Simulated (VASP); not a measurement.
VASP runs on CsI (CsCl type) share one base input (PBE GGA, plane waves, VASP's PBE PAW potentials (set 64)) and change the settings named in each case.

**INCAR**
```
SYSTEM=CsI
PREC=Accurate; ENCUT=400; LREAL=.FALSE.
LASPH=.TRUE.
EDIFF=1E-6; NELM=100; ALGO=Normal
LMAXMIX=4
ISMEAR=0; SIGMA=0.05
GGA=PE
ISIF=2
LWAVE=.FALSE.; LCHARG=.FALSE.
```

### POSCAR
```
CsI
1
    4.5700000000     0.0000000000     0.0000000000
    0.0000000000     4.5700000000     0.0000000000
    0.0000000000     0.0000000000     4.5700000000
Cs I
1 1
Direct
  0.0000000000   0.0000000000   0.0000000000
  0.5000000000   0.5000000000   0.5000000000
```

KPOINTS:
```
Automatic mesh
0
Gamma
5 5 5
0 0 0
```

POTCAR, in this order: Cs_sv I (PBE.64 set). Program: vasp_std.

| change | E(σ→0) (eV/atom) | −TS (eV) |
|---|---|---|
| base run | -2.7139 | 0.0000 |
| NELECT = 15.5 | -2.8399 | -0.0104 |
| NELECT = 15.9 | ___ | -0.0032 |
| NELECT = 15.98 | -2.7217 | -0.0012 |
| NELECT = 16.02 | -2.6668 | -0.0002 |
| NELECT = 16.1 | -2.4633 | -0.0018 |
| NELECT = 16.5 | ___ | -0.0025 |

Q: What belongs in the gaps?

A: 
- NELECT = 16.5, E(σ→0) (eV/atom): -1.4310
- NELECT = 15.9, E(σ→0) (eV/atom): -2.7502

Charged cells carry a uniform compensating background. Their energies depend on the zero chosen for the average potential, so a lower energy with fewer electrons doesn't mean a more stable crystal. The −TS values of the charged cells hang on how the few k-points of the 5×5×5 mesh are filled and aren't converged. Unless said otherwise, spin-orbit coupling is left out, though it shifts the bands of the heavy elements here.

Left out are runs that ran out of time, are held back, or changed the cell or the kind of run, fixed moments of cells without a moment, rows past the twelfth, gaps on odd meshes, pressures of charged cells and columns that move by less than the noise.

The compound is CsI in the CsCl type structure. The cell was not relaxed at this level.
